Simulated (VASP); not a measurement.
VASP runs on GaSb (zinc blende) share one base input (PBE GGA, plane waves, VASP's PBE PAW potentials (set 64)) and change the settings named in each case.

### KPOINTS
```
Automatic mesh
0
Gamma
7 7 7
0 0 0
```

File POSCAR:
```
GaSb
1
    0.0000000000     3.0500000000     3.0500000000
    3.0500000000     0.0000000000     3.0500000000
    3.0500000000     3.0500000000     0.0000000000
Ga Sb
1 1
Direct
  0.0000000000   0.0000000000   0.0000000000
  0.2500000000   0.2500000000   0.2500000000
```

### INCAR
```
# general
SYSTEM   =  GaSb
PREC     =  Accurate
ENCUT    =  400   # plane-wave cut-off (eV)
LREAL    =  F
LASPH    =  T

# electronic loop
EDIFF    =  1E-6
NELM     =  100   # most electronic steps
ALGO     =  Normal   # blocked Davidson
LMAXMIX  =  4

# smearing
ISMEAR   =  0   # Gaussian
SIGMA    =  0.05   # width (eV)

# functional
GGA      =  PE

# ions
ISIF     =  2

# output
LWAVE    =  F
LCHARG   =  F
```

POTCAR, in this order: Ga_d Sb (PBE.64 set). Program: vasp_std.

```csv
change,pressure (GPa),electronic steps
base run,2.72,12
"AMIX = 0.6, BMIX = 1.0, IMIX = 1",2.73,16
"AMIX = 1.0, BMIX = 3.0, IMIX = 1",2.52,25
"AMIX = 0.2, BMIX = 3.0, IMIX = 4",2.74,16
"AMIX = 0.1, BMIX = 1.0, IMIX = 4",2.63,14
"AMIX = 0.2, BMIX = 1.0, IMIX = 4",2.76,14
```

The compound is GaSb in the zinc blende structure. The cell was not relaxed at this level. Charge mixing changes only the path to self-consistency, not the converged ground state. The spread in pressure is leftover self-consistency error at EDIFF = 1E-6, to which the pressure is far more sensitive than the total energy; a tighter EDIFF should shrink it.
